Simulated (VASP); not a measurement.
# LuSe (I4/mmm) in VASP: further runs

LuSe is run at these levels: PBEsol; tasks: single point.

Everything below comes from runs of VASP 6.6.1. Logs are shortened: lines on timing, memory, paths and dates and some standing lists are left out, and cuts for length are marked.

## Step 1: The cell of the first run

The structure is tetragonal, space group I4/mmm (No. 139). Conventional cell: a = 3.822 Å, b = 3.822 Å, c = 5.856 Å, α = 90.00°, β = 90.00°, γ = 90.00°. Lu (site symmetry 4/mmm) has 6 Se at 2.70 to 2.93 Å within 3.6 Å. Se (site symmetry 4/mmm) has 6 Lu at 2.70 to 2.93 Å within 3.6 Å.

## Step 2: Single point, PBEsol (21.39 Å³/atom)

INCAR reads:

```
SYSTEM = LuSe
PREC     = Accurate       ! precision mode
ENCUT    = 520            ! plane-wave cutoff, eV
EDIFF    = 1E-6           ! SCF threshold, eV
ISMEAR   = 0              ! smearing method
SIGMA    = 0.15           ! smearing width, eV
LREAL    = .False.        ! projectors in reciprocal space
LASPH    = .True.         ! aspherical terms in the spheres
NELM     = 80             ! most SCF steps
ALGO     = Normal         ! electronic algorithm
ISIF     = 2              ! what is computed and relaxed
LWAVE    = .False.        ! write WAVECAR
LCHARG   = .False.        ! write CHGCAR
GGA      = PS             ! functional
NBANDS   = 22             ! bands
```

KPOINTS reads:

```
regular mesh
0
Gamma
  16 16 16
  0 0 0
```

POSCAR reads:

```
LuSe
1.0
    0.0000000000      2.7025569988      2.9282205082
    2.7025569988      0.0000000000      2.9282205082
    2.7025569988      2.7025569988      0.0000000000
Lu Se
1 1
Direct
    0.5000000000      0.5000000000      0.5000000000
    0.0000000000      0.0000000000      0.0000000000
```

Potentials or basis: VASP PAW PBE potentials, release 64 (Lu, Se).

Run with:

```console
$ cat potpaw_PBE.64/Lu/POTCAR potpaw_PBE.64/Se/POTCAR > POTCAR
$ mpirun -np 1 vasp_std > vasp.out
```

OUTCAR:

```text
SYSTEM = LuSe
   PREC = Accurate
   ENCUT = 520
   EDIFF = 1E-6
   ISMEAR = 0
   LREAL = .False.
   LASPH = .True.
   NELM = 80
   ISIF = 2
   GGA = PS

 ion  position               nearest neighbor table
   1  0.500  0.500  0.500-   2 2.70   2 2.70   2 2.70   2 2.70   2 2.93   2 2.93
   2  0.000  0.000  0.000-   1 2.70   1 2.70   1 2.70   1 2.70   1 2.93   1 2.93

  LATTYP: Found a body centered tetragonal cell.
 ALAT       =     3.8219927608
 C/A-ratio  =     1.5323003948

  Lattice vectors:

 A1 = (  -2.7025569988,   0.0000000000,   2.9282205082)
 A2 = (   2.7025569988,   0.0000000000,   2.9282205082)
 A3 = (   0.0000000000,   2.7025569988,  -2.9282205082)

Analysis of symmetry for initial positions (statically):
=====================================================================
 Subroutine PRICEL returns:
 Original cell was already a primitive cell.

 Routine SETGRP: Setting up the symmetry group for a
 body centered tetragonal supercell.

 Subroutine GETGRP returns: Found 16 space group operations
 (whereof 16 operations were pure point group operations)
 out of a pool of 16 trial point group operations.

The static configuration has the point symmetry D_4h.

Analysis of symmetry for dynamics (positions and initial velocities):
=====================================================================
 Subroutine PRICEL returns:
 Original cell was already a primitive cell.

 Routine SETGRP: Setting up the symmetry group for a
 body centered tetragonal supercell.

 Subroutine GETGRP returns: Found 16 space group operations
 (whereof 16 operations were pure point group operations)
 out of a pool of 16 trial point group operations.

The dynamic configuration has the point symmetry D_4h.

 Subroutine INISYM returns: Found 16 space group operations
 (whereof 16 operations are pure point group operations),
 and found     1 'primitive' translations

----------------------------------------------------------------------------------------

                                     Primitive cell

  volume of cell :      42.7744

  direct lattice vectors                    reciprocal lattice vectors
     0.000000000  2.702556999  2.928220508    -0.185009974  0.185009974  0.170752168
     2.702556999  0.000000000  2.928220508     0.185009974 -0.185009974  0.170752168
     2.702556999  2.702556999  0.000000000     0.185009974  0.185009974 -0.170752168

  length of vectors
     3.984757167  3.984757167  3.821992761     0.312431887  0.312431887  0.312431887

  position of ions in fractional coordinates (direct lattice)
     0.500000000  0.500000000  0.500000000
     0.000000000  0.000000000  0.000000000

  ion indices of the primitive-cell ions
   primitive index   ion index
                 1           1
                 2           2

----------------------------------------------------------------------------------------

 KPOINTS: regular mesh

Automatic generation of k-mesh.
 Grid dimensions read from file:
 generate k-points for:   16   16   16

 Generating k-lattice:

  Cartesian coordinates                     Fractional coordinates (reciprocal lattice)
    -0.011563123  0.011563123  0.010672010     0.062500000  0.000000000  0.000000000
     0.011563123 -0.011563123  0.010672010     0.000000000  0.062500000  0.000000000
     0.011563123  0.011563123 -0.010672010     0.000000000  0.000000000  0.062500000

  Length of vectors
     0.019526993  0.019526993  0.019526993

  Shift w.r.t. Gamma in fractional coordinates (k-lattice)
     0.000000000  0.000000000  0.000000000

 Subroutine IBZKPT returns following result:
 ===========================================

 Found    349 irreducible k-points:

 Following reciprocal coordinates:
            Coordinates               Weight
  0.000000  0.000000  0.000000      1.000000
  0.062500  0.000000  0.000000      8.000000
  0.125000  0.000000  0.000000      8.000000
  0.187500  0.000000  0.000000      8.000000
  0.250000  0.000000  0.000000      8.000000
  0.312500  0.000000  0.000000      8.000000
[... 16 lines left out ...]
 -0.125000  0.062500  0.000000      8.000000
 -0.062500  0.062500  0.000000      4.000000
 [... further k-points ...]
   k-points           NKPTS =    349   k-points in BZ     NKDIM =    349   number of bands    NBANDS=     22
   number of dos      NEDOS =    301   number of ions     NIONS =      2
   total plane-waves  NPLWV =  25200
   dimension x,y,z NGX =    30 NGY =   30 NGZ =   28
   dimension x,y,z NGXF=    60 NGYF=   60 NGZF=   56
   ions per type =               1   1
   NGX,Y,Z   is equivalent  to a cutoff of  12.52, 12.52, 12.18 a.u.
   NGXF,Y,Z  is equivalent  to a cutoff of  25.03, 25.03, 24.36 a.u.
 SYSTEM =  LuSe
   PREC   = accura    normal or accurate (medium, high low for compatibility)
   ISTART =      0    job   : 0-new  1-cont  2-samecut
   ICHARG =      2    charge: 1-file 2-atom 10-const
   ISPIN  =      1    spin polarized calculation?
   LNONCOLLINEAR =      F non collinear calculations
   LSORBIT =      F    spin-orbit coupling
   LASPH  =      T    aspherical Exc in radial PAW
   ENCUT  =  520.0 eV  38.22 Ry    6.18 a.u.   7.41  7.41  7.11*2*pi/ulx,y,z
   NELM   =     80;   NELMIN=  2; NELMDL= -5     # of ELM steps
   EDIFF  = 0.1E-05   stopping-criterion for ELM
   LREAL  =      F    real-space projection
   EDIFFG = 0.1E-04   stopping-criterion for IOM
   NSW    =      0    number of steps for IOM
   IBRION =     -1    ionic relax: 0-MD 1-quasi-New 2-CG
   NFREE  =      0    steps in history (QN), initial steepest desc. (CG)
   ISIF   =      2    stress and relaxation
   ISYM   =      2    0-nonsym 1-usesym 2-fastsym
   POTIM  = 0.5000    time-step for ionic-motion
   TEBEG  =    0.0;   TEEND  =   0.0 temperature during run
   PSTRESS=    0.0 pullay stress
   NELECT =      31.0000    total number of electrons
   NUPDOWN=      -1.0000    fix difference up-down
   EMIN   =  10.00;   EMAX   =-10.00  energy-range for DOS
   EFERMI =   0.00;   METHOD = LEGACY
   ISMEAR =     0;   SIGMA  =   0.15  broadening in eV -4-tet -1-fermi 0-gaus
   EFERMI_NEDOS =   21; number of points for ismear=-14 and -15
   IALGO  =     38    algorithm
   IMIX   =      4    mixing-type and parameters
     AMIX     =   0.40;   BMIX     =  1.00
     AMIX_MAG =   1.60;   BMIX_MAG =  1.00
  volume/ion in A,a.u.               =      21.39       144.33
  Fermi-wavevector in a.u.,A,eV,Ry     =   1.470509  2.778858 29.421177  2.162395
  Thomas-Fermi vector in A             =   2.585757
   LORBIT       =      0    0 simple, 1 ext, 2 COOP (PROOUT), +10 PAW based schemes
   GGA     = PS    functional components
   LHFCALC =     F    Hartree Fock is set to
   AEXX    =    0.0000 exact exchange contribution
   IVDW    =     0    specifies the selected vdW correction
   LEPSILON=     F    determine dielectric tensor
   LRPA    =     F    only Hartree local field effects (RPA)
 non-spin polarized calculation
 Gauss-broadening in eV      SIGMA  =   0.15
  energy-cutoff  :      520.00
  volume of cell :       42.77
 maximum number of plane-waves:      1167
 NGX is ok and might be reduce to    30
   NGX = 15   NGY = 15   NGZ = 15

 number of electron      31.0000000 magnetization

 Free energy of the ion-electron system (eV)
  ---------------------------------------------------
  ext. energy  EPLUGINS =         0.00000000
  ---------------------------------------------------
  free energy    TOTEN  =       -11.92288826 eV

  energy without entropy =      -11.91222200  energy(sigma->0) =      -11.91755513

 E-fermi :   5.8156     XC(G=0): -11.3042

 val. band max:        5.8124516972   @ k =  -0.1875   0.0625   0.0000
 cond. band min:       5.8163923424   @ k =  -0.3750   0.0000   0.3125
 fundamental gap:      0.0039406453
 Fermi energy:         5.8156409326

 k-point     1 :       0.0000    0.0000    0.0000
  band No.  band energies     occupation
      1     -51.4538      2.00000
      2     -22.1368      2.00000
      3     -22.1282      2.00000
      4     -22.1282      2.00000
      5     -10.1130      2.00000
      6      -0.3693      2.00000
[... 14 lines left out ...]
     21       7.0950      0.00000
     22      12.3925      0.00000

 k-point     2 :       0.0625    0.0000    0.0000
  band No.  band energies     occupation
      1     -51.4536      2.00000
      2     -22.1409      2.00000
      3     -22.1337      2.00000
      4     -22.1283      2.00000
      5     -10.0688      2.00000
      6      -0.3767      2.00000
[... 14 lines left out ...]
     21       7.3606      0.00000
     22      12.5829      0.00000

 k-point     3 :       0.1250    0.0000    0.0000
  band No.  band energies     occupation
      1     -51.4530      2.00000
      2     -22.1630      2.00000
      3     -22.1387      2.00000
      4     -22.1283      2.00000
      5      -9.9403      2.00000
      6      -0.4065      2.00000
[... 14 lines left out ...]
     21       8.0733      0.00000
     22      13.1041      0.00000

 k-point     4 :       0.1875    0.0000    0.0000
  band No.  band energies     occupation
      1     -51.4521      2.00000
      2     -22.1985      2.00000
      3     -22.1435      2.00000
      4     -22.1284      2.00000
      5      -9.7402      2.00000
      6      -0.4794      2.00000
[... 14 lines left out ...]
     21       9.0179      0.00000
     22      13.6599      0.00000

 k-point     5 :       0.2500    0.0000    0.0000
  band No.  band energies     occupation
      1     -51.4510      2.00000
      2     -22.2399      2.00000
      3     -22.1489      2.00000
      4     -22.1285      2.00000
      5      -9.4899      2.00000
      6      -0.6720      2.00000
[... 417 lines left out ...]
 k-point    22 :      -0.1875    0.0625    0.0000
  band No.  band energies     occupation
      1     -51.4515      2.00000
      2     -22.2224      2.00000
      3     -22.1505      2.00000
      4     -22.1248      2.00000
      5      -9.5925      2.00000
      6      -0.5603      2.00000
[... 14 lines left out ...]
     21       9.8999      0.00000
     22      13.7725      0.00000

 k-point    23 :      -0.1250    0.0625    0.0000
  band No.  band energies     occupation
      1     -51.4525      2.00000
      2     -22.1839      2.00000
      3     -22.1450      2.00000
      4     -22.1254      2.00000
      5      -9.8168      2.00000
      6      -0.4433      2.00000
[... 14 lines left out ...]
     21       8.9473      0.00000
     22      13.5004      0.00000

 k-point    24 :      -0.0625    0.0625    0.0000
  band No.  band energies     occupation
      1     -51.4532      2.00000
      2     -22.1536      2.00000
      3     -22.1407      2.00000
      4     -22.1266      2.00000
      5      -9.9813      2.00000
      6      -0.3961      2.00000
[... 14 lines left out ...]
     21       8.0259      0.00000
     22      12.9227      0.00000

 [... further k-points ...]
[... 5 lines left out ...]
  --------------------------------------------------------------------------------------
  -------------------------------------------------------------------------------------
  Total        1.8983012      1.8983012     -2.0315477      0.0000000      0.0000000      0.0000000
  in kB       71.1036999     71.1036999    -76.0946484      0.0000000      0.0000000      0.0000000
  external PRESSURE =      22.0375838 kB  Pullay stress =       0.0000000 kB

 VOLUME and BASIS-vectors are now :
 -----------------------------------------------------------------------------
  energy-cutoff  :      520.00
  volume of cell :       42.77
      direct lattice vectors                 reciprocal lattice vectors
     0.000000000  2.702556999  2.928220508    -0.185009974  0.185009974  0.170752168
     2.702556999  0.000000000  2.928220508     0.185009974 -0.185009974  0.170752168
     2.702556999  2.702556999  0.000000000     0.185009974  0.185009974 -0.170752168

 POSITION                                       TOTAL-FORCE (eV/Angst)
 -----------------------------------------------------------------------------------
      2.70256      2.70256      2.92822         0.000000     -0.000000      0.000000
      0.00000      0.00000      0.00000        -0.000000      0.000000     -0.000000
 -----------------------------------------------------------------------------------
    total drift:                                0.000000     -0.000000      0.000000

  FREE ENERGIE OF THE ION-ELECTRON SYSTEM (eV)
  ---------------------------------------------------
  free  energy   TOTEN  =       -11.9228882603 eV

  energy  without entropy=      -11.9122220016  energy(sigma->0) =      -11.91755513
```

Run time: 8.4 min. Hardware: 1 thread of Intel Xeon 8259CL, shared host; peak memory 0.46 GiB.

What came out:

* Free energy: -11.9229 eV
* Pressure: 2.2 GPa
* Band gap on the k mesh: zero (an odd number of electrons rules out a gap without spin polarisation)

Levels at points of the mesh, in eV from the Fermi level:
| k point | band 13 | band 14 | band 15 | band 16 | band 17 | band 18 | band 19 | band 20 |
| --- | --- | --- | --- | --- | --- | --- | --- | --- |
| (0.00, 0.00, 0.00) | -3.01 | -2.81 | -2.81 | -0.74 | -0.37 | 0.03 | 0.03 | 0.91 |
| (0.50, 0.00, 0.00) | -5.98 | -5.24 | -5.22 | 1.57 | 2.64 | 2.68 | 2.95 | 5.23 |
| (0.50, 0.50, 0.00) | -6.00 | -3.74 | -3.74 | -2.46 | 1.42 | 1.83 | 3.82 | 3.82 |
| (0.50, 0.00, 0.50) | -5.89 | -4.17 | -4.09 | -2.44 | 1.02 | 2.20 | 3.37 | 4.13 |

Caveat: the stress differs along the axes, from -8 to 7 GPa; the PAW data sets were made with another functional, which shifts forces and pressure a little; spin-orbit coupling is left out, which moves the levels of the heavy elements.

## Step 3: Single point, PBEsol (21.39 Å³/atom)

INCAR reads:

```
ALGO = Normal ; EDIFF = 1E-6
ENCUT = 520 ; GGA = PS
ISIF = 2 ; ISMEAR = 0
LASPH = T ; LCHARG = T
LELF = T ; LREAL = F
LVHAR = T ; LWAVE = F
NBANDS = 22 ; NELM = 60
PREC = Accurate ; SIGMA = 0.15
```

KPOINTS reads:

```
k-points
0
Gamma
  16 16 16
```

POSCAR reads:

```
LuSe
1.0
    0.0000000000      2.8509127997      2.6313925141
    2.8509127997      0.0000000000      2.6313925141
    2.8509127997      2.8509127997      0.0000000000
Lu Se
1 1
Direct
    0.5000000000      0.5000000000      0.5000000000
    0.0000000000      0.0000000000      0.0000000000
```

Potentials or basis: VASP PAW PBE potentials, release 64 (Lu, Se).

Run with:

```console
$ cat potpaw_PBE.64/Lu/POTCAR potpaw_PBE.64/Se/POTCAR > POTCAR
$ mpirun -np 1 vasp_std > vasp.out
```

It took 9.4 min on 1 thread of Intel Xeon 8259CL, shared host; peak memory 0.47 GiB.

It converged, with:

```yaml
Free_energy: -11.8981 eV
Pressure: 2.3 GPa
Band_gap_on_the_k_mesh: zero (an odd number of electrons rules out a gap without spin polarisation)
```

Stress tensor (GPa, compression positive):
```
-4.51  0.00  0.00
 0.00 -4.51  0.00
 0.00  0.00 15.94
```

Levels at points of the mesh, in eV from the Fermi level:
```
           k point  band 14  band 15  band 16  band 17  band 18  band 19
(0.00, 0.00, 0.00)    -2.95    -2.71    -0.48    -0.48    -0.25     0.28
(0.50, 0.00, 0.00)    -5.23    -5.23     1.58     2.51     2.81     2.97
(0.50, 0.50, 0.00)    -4.28    -4.28    -2.47     1.11     2.21     3.70
(0.50, 0.00, 0.50)    -3.85    -3.84    -2.42     1.07     2.12     3.57
```

Caveat: the stress differs along the axes, from -5 to 16 GPa; the PAW data sets were made with another functional, which shifts forces and pressure a little; spin-orbit coupling is left out, which moves the levels of the heavy elements.

## Step 4: Single point, PBEsol (21.39 Å³/atom)

INCAR reads:

```
ALGO = Normal
EDIFF = 1E-7
ENCUT = 520
GGA = PS
ISIF = 2
ISMEAR = 0
LASPH = T
LCHARG = T
LELF = T
LREAL = F
LVHAR = T
LWAVE = F
NBANDS = 22
NELM = 80
PREC = Accurate
SIGMA = 0.15
```

KPOINTS is that of step 3.

POSCAR reads:

```
LuSe
1.0
    0.0000000000      2.8256284528      2.6786957732
    2.8256284528      0.0000000000      2.6786957732
    2.8256284528      2.8256284528      0.0000000000
Lu Se
1 1
Direct
    0.5000000000      0.5000000000      0.5000000000
    0.0000000000      0.0000000000      0.0000000000
```

Run with:

```console
$ cat potpaw_PBE.64/Lu/POTCAR potpaw_PBE.64/Se/POTCAR > POTCAR
$ mpirun -np 1 vasp_std > vasp.out
```

It took 11 min on 1 thread of Intel Xeon 8259CL, shared host; peak memory 0.47 GiB.

It converged, with:

- Free energy: -11.9772 eV
- Pressure: 1.2 GPa
- Band gap on the k mesh: zero (an odd number of electrons rules out a gap without spin polarisation)

Stress tensor (GPa, compression positive):
```
-3.05  0.00  0.00
 0.00 -3.05  0.00
 0.00  0.00  9.84
```

Levels at points of the mesh, in eV from the Fermi level:
| k point | band 13 | band 14 | band 15 | band 16 | band 17 | band 18 | band 19 | band 20 |
| --- | --- | --- | --- | --- | --- | --- | --- | --- |
| (0.00, 0.00, 0.00) | -2.95 | -2.95 | -2.79 | -0.42 | -0.42 | -0.02 | 0.09 | 0.52 |
| (0.50, 0.00, 0.00) | -6.00 | -5.22 | -5.22 | 1.59 | 2.56 | 2.74 | 2.87 | 5.27 |
| (0.50, 0.50, 0.00) | -5.85 | -4.21 | -4.21 | -2.47 | 1.11 | 2.12 | 3.75 | 3.75 |
| (0.50, 0.00, 0.50) | -6.01 | -3.93 | -3.92 | -2.45 | 1.14 | 2.02 | 3.64 | 3.99 |

Caveat: the stress differs along the axes, from -3 to 10 GPa; the PAW data sets were made with another functional, which shifts forces and pressure a little; spin-orbit coupling is left out, which moves the levels of the heavy elements.

## Step 5: Summary

| cell | gap on the mesh (eV) | pressure (GPa) |
| --- | --- | --- |
| a = 3.985, b = 3.985, c = 3.822 Å, angles 61.3, 61.3, 57.3°, 2 atoms | none | 2.2 |
| a = 3.880, b = 3.880, c = 4.032 Å, angles 58.7, 58.7, 62.6°, 2 atoms | none | 2.3 |
| a = 3.894, b = 3.894, c = 3.996 Å, angles 59.1, 59.1, 61.7°, 2 atoms | none | 1.2 |

Alike in all rows: task single point; level PBEsol; potentials or basis VASP PAW PBE potentials, release 64 (Lu, Se); no spin polarisation; k mesh 16 × 16 × 16; cutoff (eV) 520; smearing gaussian 0.15 eV.

Caveats: the PAW data sets were made with another functional, which shifts forces and pressure a little; spin-orbit coupling is left out, which moves the levels of the heavy elements; the stress differs along the axes, from -8 to 7 GPa (at least some runs); the stress differs along the axes, from -5 to 16 GPa (at least some runs); the stress differs along the axes, from -3 to 10 GPa (at least some runs).

Absolute energies hang on the potentials; compare differences alone.

The gap in the log of VASP goes by the Fermi energy; the results here count the filled bands.